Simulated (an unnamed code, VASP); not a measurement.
## CF (F-CC-F chair bilayer, AA) in two plane-wave programs

Aim: how closely do two programs agree when they are given the same cell, functional and k mesh? Of the first pair: The structure shown is the start of the unnamed-code relaxation below; VASP solves that cell, so the two are compared at the walk's first step.

Calculated with the unnamed code; plane waves, with VASP 6.6.1 beside it; PBE with D4.

### Step 1. The structure

The cell holds 8 atoms: 4 F and 4 C. Its edges and angles: a = 2.508 Å, b = 2.508 Å, c = 49.033 Å, α = 90.0°, β = 90.0°, γ = 120.0°. Vacuum lies along c.

### Step 2. The unnamed code: relaxation, PBE with D4

The unnamed code runs on its default PAW (the set named soft_2) files.

The two programs are compared at the cell with which this relaxation starts, whose forces are those of its first step.

Contents of input.yaml:

```yaml
crystal:
  lattice:
    - [2.508, 0.0, 0.0]
    - [-1.254, 2.1719917127, 0.0]
    - [0.0, 0.0, 49.0333333347]
  atoms:
    - { symbol: F, position: [0.6666666667, 0.3333333333, 0.407885792] }
    - { symbol: C, position: [0.6666666667, 0.3333333333, 0.4350101972] }
    - { symbol: C, position: [0.3333333333, 0.6666666667, 0.4453433039] }
    - { symbol: F, position: [0.3333333333, 0.6666666667, 0.4724677091] }
    - { symbol: F, position: [0.6666666667, 0.3333333333, 0.5275322909] }
    - { symbol: C, position: [0.6666666667, 0.3333333333, 0.5546566961] }
    - { symbol: C, position: [0.3333333333, 0.6666666667, 0.5649898028] }
    - { symbol: F, position: [0.3333333333, 0.6666666667, 0.592114208] }
  periodic: [true, true, false]
kpoints:
  mp_grid: { grid: [18, 18, 1] }
hamiltonian:
  xc: pbe
  dispersion: d4
scf:
  occupations: { method: fermi_dirac, width: 0.05 }
  convergence: { dr2_threshold: 1.0e-09 }
relax:
  f_tol: 0.004
  max_steps: 90
  cell: {}
output:
  write_potential: true
  write_density: true
  volumetric_format: npy
```

Command:

```sh
$ dft run input.yaml --threads 4 --pin off --max-ram 6144MiB --backend cpu --events-out ev --progress --plain --runs-dir out
```

Numbers of over 12 decimals in the logs are rounded to 6 here.

The log of the run:

```text
Warning: relax.cell: scf.convergence.dr2_threshold = 1e-9 eV is looser than the 2.20831122508e-10 eV advised for a relaxation that steers and ends on the stress (1e-10 eV for each atom of the cell: 8, times the square of relax.cell.stress_2d_tol = 0.05 N/m over 19.0 Å (the atoms' height at the walk's start and 5 Å past either face), 2.627e-2 GPa, over a crystal's default 0.05). What an SCF threshold leaves in a stress goes as its square root, and in the free energy as the threshold itself, and one threshold admits the most on a small cell: [figures from the program's tests cut] Set scf.convergence.dr2_threshold to 2.20831122508e-10 eV or tighter. [rest of the remark cut]
Engine: dft, x86_64-unknown-linux-gnu
Pseudopotentials: kind: paw
Pseudopotential: F, paw, valence charge 7, recommended cutoff 420 eV (normal), F.paw
Pseudopotential: C, paw, valence charge 4, recommended cutoff 420 eV (normal), C.paw
Functional definition: PBE
  parameter kappa = 0.804
  parameter beta = 0.066725
  exchange = pbe_x(kappa = kappa, mu = beta*pi^2/3)
  correlation = pbe_c(beta = beta)
Crystal: 8 atoms, lattice volume = 267.102 Å³
Basis set: ecut = 420 eV, 5233 PW (Γ), exchange–correlation on 36×36×720 points (8 copies of the dense FFT grid, shifted against one another)
Bands: 30, of which v1, the nominal top of the filled ones, is band 22 counted from 1 (21 counted from 0)
Symmetry: 12 space group operations
Space group: P-3m1 (ITA 164), of the structure as read, at distance tolerance 6.4e-5 Å
k-points: 37 of 324
Non-local potential: F, projectors of the file, l = 0: 2, l = 1: 2, l = 2: 1
Non-local potential: C, projectors of the file, l = 0: 2, l = 1: 2, l = 2: 1
PAW form: soft (Blöchl's): semilocal exchange-correlation on the pseudo side does not see the compensation charge
PAW one-centre angular grid: F, 110 points (default); XC on 64 Gauss nodes
PAW one-centre angular grid: C, 110 points (default); XC on 64 Gauss nodes
Initial density: superposition of atomic densities (neutral atoms: chi_scale 0, normalization atom), corrected by the library's trained network
Initial wavefunctions: pseudopotential atomic-orbital guess
Functional: x = pbe(κ = 0.804, μ = 0.219515), c = pbe(β = 0.066725)
SCF iter   1: F=—  HF=-4233.002970 eV  |F-HF|=—  |Δ(HF+E_count)|=         —  Δρ=4.64e-3  dr2=2.27e-2  ethr=1.77e-3  ⟨swp⟩=12.8  Hψ=8721  notcnv=0  defer=37
preconditioner: auto → Resta (q_TF=auto, 2.020 Å⁻¹)  ε∞=1.6  [insulator: Δε(μ)=3.167 eV  Ē_g=19.320 eV  σ=0.050 eV  W_gap=1.00  n_scr=30 (ndim 8)  ℏωp=15.1 eV  f_vac=0.760  D(μ)=0.00/eV (n_scr^D=0)  ε∞_Penn≈1.6  vacuum switching on, ρ_ref=2.7e-2 e/Å³]
SCF iter   2: F=—  HF=-4233.001103 eV  |F-HF|=—  |Δ(HF+E_count)|=   1.87e-3  Δρ=2.20e-3  dr2=5.09e-3  ethr=5.15e-5  ⟨swp⟩=4.3  Hψ=3098  notcnv=0  defer=111
SCF iter   3: F=—  HF=-4233.001628 eV  |F-HF|=—  |Δ(HF+E_count)|=   5.25e-4  Δρ=8.22e-4  dr2=1.10e-3  ethr=1.16e-5  ⟨swp⟩=2.9  Hψ=2201  notcnv=0  defer=110
SCF iter   4: F=—  HF=-4233.002030 eV  |F-HF|=—  |Δ(HF+E_count)|=   4.01e-4  Δρ=9.05e-5  dr2=1.20e-5  ethr=2.50e-6  ⟨swp⟩=4.2  Hψ=2569  notcnv=0  defer=110
SCF iter   5: F=—  HF=-4233.002073 eV  |F-HF|=—  |Δ(HF+E_count)|=   4.28e-5  Δρ=5.71e-5  dr2=9.34e-6  ethr=2.73e-8  ⟨swp⟩=3.6  Hψ=2821  notcnv=0  defer=116
SCF iter   6: F=—  HF=-4233.002075 eV  |F-HF|=—  |Δ(HF+E_count)|=   2.22e-6  Δρ=1.66e-5  dr2=5.56e-7  ethr=2.12e-8  ⟨swp⟩=2.3  Hψ=1625  notcnv=0  defer=116
SCF iter   7: F=—  HF=-4233.002012 eV  |F-HF|=—  |Δ(HF+E_count)|=   6.26e-5  Δρ=5.52e-6  dr2=3.77e-8  ethr=1.26e-9  ⟨swp⟩=3.6  Hψ=2287  notcnv=0  defer=116
SCF iter   8: F=—  HF=-4233.002012 eV  |F-HF|=—  |Δ(HF+E_count)|=   1.01e-7  Δρ=1.35e-6  dr2=4.07e-9  ethr=8.57e-11  ⟨swp⟩=3.1  Hψ=2225  notcnv=0  defer=116
SCF iter   9: F=-4233.002012 eV  HF=-4233.002012 eV  |F-HF|=2.15e-10  |Δ(HF+E_count)|=  6.83e-10  Δρ=4.75e-7  dr2=2.60e-10  ethr=2.27e-12  ⟨swp⟩=11.3  Hψ=8439  notcnv=0
SCF 1 converged in 9 iterations: F = -4233.002012 eV  dr2 = 2.60e-10
  greatest PAW one-centre occupation: 0.935 electrons in one spin orbital (limit 2), on the F atom at site 4 (counted from 0), in its partial waves of l = 0
relax step   1: F+E_penalty+E_count = -4233.00201218 eV  Δ(F+E_penalty+E_count) = +0.000e0 eV  max|allowed force component| = 1.750e0 eV/Å  Δτ_max = 0.0000 Å  P = +22.004 N/m  Ω = 267.102 Å³  fix = [c, alpha, beta]  reactions: c +0.000 N/m  (9 SCF iters, accepted)
[...]
relax step  11: F+E_penalty+E_count = -4233.38559916 eV  Δ(F+E_penalty+E_count) = +1.059e-4 eV  max|allowed force component| = 3.774e-5 eV/Å  Δτ_max = 0.0003 Å  P = +0.000 N/m  Ω = 286.359 Å³  energy of the carried Pulay correction = -1.081e-4 eV  fix = [c, alpha, beta]  reactions: c +0.000 N/m  (6 SCF iters, accepted)
[...]
relax step  12: F+E_penalty+E_count = -4233.38574130 eV  Δ(F+E_penalty+E_count) = -1.421e-4 eV  max|allowed force component| = 5.251e-5 eV/Å  Δτ_max = 0.0000 Å  P = +0.002 N/m  Ω = 286.359 Å³  fix = [c, alpha, beta]  reactions: c +0.000 N/m  stress off target by 2.16e-3 N/m on what of the cell is left free  SCF on the basis re-selected at this cell (its energy is not comparable with the rows above)  (3 SCF iters)
basis re-selected at this cell: Δ(F+E_penalty+E_count) = -1.421e-4 eV, ΔP = +0.002 N/m vs the last step (what re-selecting the basis moved, of the pressure what is left beyond the Pulay correction that the steps carried, after the strain that the cell walked since its last selection, with what the two solves' SCF thresholds leave and, on support functions, any second-order correction that the steps lacked; it is no m [...]
WARN: The output density's exchange-correlation potential varies sharply where the density is thin. Do not read a vacuum level from v_tot or v_xc, or from such a field of the output density. On a cell that repeats whose density bears no net charge and no dipole along the vacuum's axis use v_es (v_loc + v_h of the components); under efield.dipole_correction with no amplitude use v_es + v_field, which holds any externa [...]
SCF converged after 3 iterations
Free energy (F): -4233.385741 eV
Harris-Foulkes:  -4233.385741 eV  (|F-HF|=7.55e-11)
Internal energy: -4233.385741 eV  (E = F + TS)
E sigma→0 (E₀):  -4233.385741 eV
Fermi energy:    -6.104820 eV
--- Per-component energies (eV) ---
  E_band       = -764.645941
  E_kinetic    = 1183.275148
  E_local      = -257980.780991  (includes V_loc(G=0)·N_el)
  E_nonlocal   = 399.070662
  E_hartree    = 128283.144509
  E_xc         = -508.241181
  E_vxc        = -643.464478  (∫ρ·V_xc dr)
  E_paw        = -1197.487079  (= ΣΔE_a)
  E_vpaw       = -289.042855  (= ΣTr[D̂ρ^β])
  E_aug_tail   = 0.008278  (compensation charges beyond the density's cutoff)
  E_ewald      = 125588.388204
  E_disp       = -0.763291  (pairwise vdW)
  E_smearing   = -0.000000  (= −TS)
  E_closure    = -0.000000  (closes the sum)
  Σ components = -4233.385741   (vs F -4233.385741, Δ=0.00e0)
--- Forces (eV/Å), atoms counted from 1 ---
  atom   1  F     -0.00000000     0.00000000     0.00001647
  atom   2  C      0.00000000    -0.00000000    -0.00005251
  atom   3  C      0.00000000     0.00000000     0.00003896
  atom   4  F      0.00000000    -0.00000000    -0.00003842
  atom   5  F     -0.00000000     0.00000000     0.00003842
  atom   6  C      0.00000000    -0.00000000    -0.00003896
  atom   7  C      0.00000000     0.00000000     0.00005251
  atom   8  F      0.00000000    -0.00000000    -0.00001647
  max |Σ_I F_I| component: 1.16e-17 eV/Å
--- 2D stress c σ (N/m, compression-positive) ---
        0.002164      -0.000000      -0.000000
        0.000000       0.002164      -0.000000
       -0.000000      -0.000000       0.000000
  P = ½ c Tr σ = 0.0022 N/m
--- Band table (eV; the first three rows and the last of 37) ---
  k-point 0: bands = [... 18 lower, -7.6978, -7.6978, -7.6916, -7.6916, -4.6032, -4.3288, -0.2875, -0.2875, ... 4 higher]
  k-point 1: bands = [... 18 lower, -7.9183, -7.9112, -7.7759, -7.7685, -4.4249, -4.1487, -0.2719, -0.2645, ... 4 higher]
  k-point 2: bands = [... 18 lower, -8.4580, -8.4510, -7.9764, -7.9667, -4.0076, -3.7381, -0.2203 (-0.2203°), -0.1869 (-0.1869°), ... 4 higher]
  k-point 36: bands = [... 18 lower, -11.3283, -11.3283, -10.7366, -10.6647, 1.2308, 1.2308, 1.2887, 1.2887, ... 4 higher]
  ° read free of the cell's end (the report's vacuum.weakly_bound_levels)
--- Relaxed structure (9 steps of the walk, 9 accepted, 3 SCFs on fresh bases) ---
  F+E_penalty+E_count = -4233.38574130 eV   max|allowed force component| = 5.251e-5 eV/Å   (the final SCF, on the basis selected at the relaxed cell)
  cell:  # Å, volume = 286.3592 Å³
    - [2.596836, 0, 0]
    - [-1.298418, 2.248926, 0]
    - [0, 0, 49.0333333347]
  atoms:
    - { symbol: F, position: [0.666667, 0.333333, 0.406617] }
    - { symbol: C, position: [0.666667, 0.333333, 0.434585] }
    - { symbol: C, position: [0.333333, 0.666667, 0.444621] }
    - { symbol: F, position: [0.333333, 0.666667, 0.472584] }
    - { symbol: F, position: [0.666667, 0.333333, 0.527416] }
    - { symbol: C, position: [0.666667, 0.333333, 0.555379] }
    - { symbol: C, position: [0.333333, 0.666667, 0.565415] }
    - { symbol: F, position: [0.333333, 0.666667, 0.593383] }
```

Elapsed: 23 s, on 4 threads of AMD EPYC 9R45 (Zen 5), shared host; peak memory 0.91 GiB.

### Step 3. VASP: single point, PBE with D4, start cell, pair 1

The same cell, functional, mesh and smearing now go to VASP, with its own data sets.

Lines of VASP's logs that name or quote its potential files are left out.

Contents of INCAR:

```
SYSTEM = CF
PREC = Accurate
ENCUT = 520
EDIFF = 1E-06
NELM = 120
ISMEAR = -1
SIGMA = 0.05
LREAL = .FALSE.
ALGO = Normal
GGA = PE
IVDW = 13
NBANDS = 30
LORBIT = 11
LWAVE = .FALSE.
LCHARG = .FALSE.
ISIF = 2
LDIPOL = .TRUE.
IDIPOL = 3
DIPOL = 0.5 0.5 0.5
LVHAR = .TRUE.
LASPH = .TRUE.
GGA_COMPAT = .FALSE.
EFERMI = MIDGAP
NELMDL = -8
KPAR = 2
```

Contents of POSCAR:

```
CF
1.0
    2.5080000000      0.0000000000      0.0000000000
   -1.2540000000      2.1719920000      0.0000000000
    0.0000000000      0.0000000000     49.0333330000
F C
4 4
Direct
    0.6666664366      0.3333331032      0.4078857948
    0.3333331032      0.6666664366      0.4724677089
    0.6666664366      0.3333331032      0.5275322911
    0.3333331032      0.6666664366      0.5921142052
    0.6666664366      0.3333331032      0.4350102001
    0.3333331032      0.6666664366      0.4453433035
    0.6666664366      0.3333331032      0.5546566965
    0.3333331032      0.6666664366      0.5649897999
```

Contents of KPOINTS:

```
Automatic mesh
0
Gamma
18 18 1
0 0 0
```

Potentials, in the order of the species: F and C (PBE family, release 64).

Command:

```sh
$ mpirun -np 2 vasp_std
```

The log of the run:

```text
[banner, memory and clock lines left out]
running    2 mpi-ranks, on    1 nodes
 distrk:  each k-point on    1 cores,    2 groups
 distr:  one band on    1 cores,    1 groups

 POSCAR found type information on POSCAR F C
 POSCAR found :  2 types and       8 ions
 LDA part: xc-table for (Slater+PW92), standard interpolation
 POSCAR, INCAR and KPOINTS ok, starting setup
 FFT: planning ... GRIDC
 FFT: planning ... GRID_SOFT
 FFT: planning ... GRID
 WAVECAR not read
 entering main loop
       N       E                     dE             d eps       ncg     rms          rms(c)
DAV:   1     0.425954684829E+03    0.42595E+03   -0.20463E+04  2572   0.119E+03
DAV:   2    -0.576644902041E+01   -0.43172E+03   -0.40147E+03  3226   0.300E+02
DAV:   3    -0.514233835232E+02   -0.45657E+02   -0.45534E+02  2982   0.113E+02
DAV:   4    -0.520130064032E+02   -0.58962E+00   -0.58812E+00  2886   0.147E+01
DAV:   5    -0.520233448425E+02   -0.10338E-01   -0.10327E-01  2876   0.185E+00
DAV:   6    -0.520236563924E+02   -0.31155E-03   -0.31133E-03  2924   0.298E-01
DAV:   7    -0.520236673587E+02   -0.10966E-04   -0.10963E-04  2952   0.503E-02
DAV:   8    -0.520236678638E+02   -0.50516E-06   -0.50463E-06  2702   0.960E-03    0.119E+01
DAV:   9    -0.502620494336E+02    0.17616E+01   -0.30139E+00  2562   0.126E+01    0.650E+00
DAV:  10    -0.499110271866E+02    0.35102E+00   -0.75230E-01  2822   0.607E+00    0.217E+00
DAV:  11    -0.499179678235E+02   -0.69406E-02   -0.15146E-01  3024   0.293E+00    0.574E-01
DAV:  12    -0.499162112007E+02    0.17566E-02   -0.19701E-02  2830   0.128E+00    0.240E-01
DAV:  13    -0.499162272025E+02   -0.16002E-04   -0.45694E-03  2832   0.457E-01    0.365E-02
DAV:  14    -0.499162494064E+02   -0.22204E-04   -0.12527E-04  2876   0.846E-02    0.165E-02
DAV:  15    -0.499163057835E+02   -0.56377E-04   -0.19638E-05  2824   0.308E-02    0.633E-03
DAV:  16    -0.499163294245E+02   -0.23641E-04   -0.18441E-06  2608   0.113E-02    0.205E-03
DAV:  17    -0.499163554961E+02   -0.26072E-04   -0.71512E-07  2198   0.833E-03    0.146E-03
DAV:  18    -0.499163712720E+02   -0.15776E-04   -0.25841E-07  2124   0.385E-03    0.852E-04
DAV:  19    -0.499163881697E+02   -0.16898E-04   -0.26506E-07  2144   0.225E-03    0.624E-04
DAV:  20    -0.499163966813E+02   -0.85116E-05   -0.30515E-07  2194   0.327E-03    0.452E-04
DAV:  21    -0.499163991251E+02   -0.24438E-05   -0.39006E-08  2072   0.133E-03    0.275E-04
DAV:  22    -0.499164004406E+02   -0.13156E-05   -0.12213E-08  1886   0.110E-03    0.190E-04
DAV:  23    -0.499164015489E+02   -0.11083E-05   -0.12982E-08  1980   0.649E-04    0.105E-04
DAV:  24    -0.499164024295E+02   -0.88052E-06   -0.17796E-08  2116   0.523E-04
   1 F= -.50734858E+02 E0= -.50734858E+02  d E =-.269506E-14
```

From OUTCAR (step 3):

```text
ion  position               nearest neighbor table
   1  0.667  0.333  0.408-   5 1.33
   2  0.333  0.667  0.472-   6 1.33
   3  0.667  0.333  0.528-   7 1.33
   4  0.333  0.667  0.592-   8 1.33
   5  0.667  0.333  0.435-   1 1.33   6 1.53   6 1.53   6 1.53
   6  0.333  0.667  0.445-   2 1.33   5 1.53   5 1.53   5 1.53
   7  0.667  0.333  0.555-   3 1.33   8 1.53   8 1.53   8 1.53
   8  0.333  0.667  0.565-   4 1.33   7 1.53   7 1.53   7 1.53

  LATTYP: Found a hexagonal cell.
 ALAT       =     2.5080000000
 C/A-ratio  =    19.5507707337

 Subroutine GETGRP returns: Found 12 space group operations
 (whereof 12 operations were pure point group operations)

The static configuration has the point symmetry D_3d.

 Found     37 irreducible k-points:

   k-points           NKPTS =     37   k-points in BZ     NKDIM =     37   number of bands    NBANDS=     30

   dimension x,y,z NGX =    20 NGY =   20 NGZ =  378
   dimension x,y,z NGXF=    40 NGYF=   40 NGZF=  756

   ENCUT  =  520.0 eV  38.22 Ry    6.18 a.u.   4.66  4.66 91.17*2*pi/ulx,y,z

   NELECT =      44.0000    total number of electrons

 k-points in reciprocal lattice and weights: Automatic mesh
   0.00000000  0.00000000  0.00000000       0.003
   0.05555556  0.00000000  0.00000000       0.019
   0.11111111  0.00000000  0.00000000       0.019
   0.16666667 -0.00000000  0.00000000       0.019
   0.22222222 -0.00000000  0.00000000       0.019
   0.27777778 -0.00000000  0.00000000       0.019
   0.33333333 -0.00000000  0.00000000       0.019
   0.38888889 -0.00000000  0.00000000       0.019
   0.44444444 -0.00000000  0.00000000       0.019
[...]
0.33333333  0.27777778  0.00000000       0.037
   0.33333333  0.33333333  0.00000000       0.006

 dipolmoment           0.000000      0.000000     -0.000000 electrons x Angstroem

 average (electrostatic) potential at core
       1 -85.0819       2 -85.0841       3 -85.0841       4 -85.0819       5 -60.8736
       6 -60.8728       7 -60.8728       8 -60.8736

 E-fermi :  -3.2462

 k-point     1 :       0.0000    0.0000    0.0000
  band No.  band energies     occupation
    ...
     18      -8.3046      2.00000
     19      -4.7958      2.00000
     20      -4.7958      2.00000
     21      -4.7901      2.00000
     22      -4.7901      2.00000
     23      -1.7022      0.00000
     24      -1.4019      0.00000
     25       2.2746      0.00000
     26       2.2882      0.00000
     27       2.4573      0.00000
    ...

 k-point     2 :       0.0556    0.0000    0.0000
  band No.  band energies     occupation
    ...
     18      -8.3180      2.00000
     19      -5.0399      2.00000
     20      -5.0336      2.00000
     21      -4.8870      2.00000
     22      -4.8807      2.00000
     23      -1.5078      0.00000
     24      -1.2067      0.00000
     25       2.3674      0.00000
     26       2.3829      0.00000
     27       2.5548      0.00000
    ...

 k-point     3 :       0.1111    0.0000    0.0000
  band No.  band energies     occupation
    ...
     18      -8.3595      2.00000
     19      -5.6426      2.00000
     20      -5.6358      2.00000
     21      -5.1208      2.00000
     22      -5.1124      2.00000
     23      -1.0547      0.00000
     24      -0.7631      0.00000
     25       2.6274      0.00000
     26       2.6456      0.00000
     27       2.8451      0.00000
    ...

  DFT-D4 for vdW energy calculation

  Edisp (eV):   -0.81846

  Total       7.42300     7.42300    12.14311     0.00000     0.00000     0.00000
  in kB      44.52591    44.52592    72.83888     0.00000     0.00000     0.00000
  external pressure =       53.96 kB  Pullay stress =        0.00 kB

  energy-cutoff  :      520.00
  volume of cell :      267.10
      direct lattice vectors                 reciprocal lattice vectors
     2.508000000  0.000000000  0.000000000     0.398724083  0.230203426  0.000000000
    -1.254000000  2.171992000  0.000000000     0.000000000  0.460406852  0.000000000
     0.000000000  0.000000000 49.033333000     0.000000000  0.000000000  0.020394290

 POSITION                                       TOTAL-FORCE (eV/Angst)
 -----------------------------------------------------------------------------------
      1.25400      0.72400     20.00000         0.000000      0.000000     -2.209879
     -0.00000      1.44799     23.16667         0.000000      0.000000      2.194923
      1.25400      0.72400     25.86667        -0.000000      0.000000     -2.194923
     -0.00000      1.44799     29.03333        -0.000000      0.000000      2.209879
      1.25400      0.72400     21.33000         0.000000      0.000000      1.586774
     -0.00000      1.44799     21.83667        -0.000000      0.000000     -1.577776
      1.25400      0.72400     27.19667         0.000000     -0.000000      1.577776
     -0.00000      1.44799     27.70333         0.000000     -0.000000     -1.586774
 -----------------------------------------------------------------------------------
    total drift:                                0.002479      0.004293      0.000000

  FREE ENERGIE OF THE ION-ELECTRON SYSTEM (eV)
  ---------------------------------------------------
  free  energy   TOTEN  =       -50.7348578278 eV

  energy  without entropy=      -50.7348578278  energy(sigma->0) =      -50.73485783

 vacuum level on the upper side and lower side of the slab         2.459         2.459

 total charge
# of ion       s       p       d       tot
------------------------------------------
    1        1.754   4.407   0.000   6.161
    2        1.754   4.407   0.000   6.162
    3        1.754   4.407   0.000   6.162
    4        1.754   4.407   0.000   6.161
    5        0.840   1.731   0.000   2.571
    6        0.840   1.731   0.000   2.571
    7        0.840   1.731   0.000   2.571
    8        0.840   1.731   0.000   2.571
--------------------------------------------------
tot         10.376  24.553   0.000  34.929

[... 3 further parts left out ...]
```

(Continued in part 2 of 2.)

[Lines on the potential files, build, host, timing and source positions are cut from VASP's logs without a mark.]

[Logs are printed without paths, hosts, clocks, repeated set-up lines and the standing remarks that a program may print on its own settings, such as how far it seeks lower states.]

[Hosts, paths, dates, database ids (printed as entryN), source tags and the programs' standing remarks are cut or masked in the printed files.]

[VASP runs that did not converge can be left out without a line of their own.]
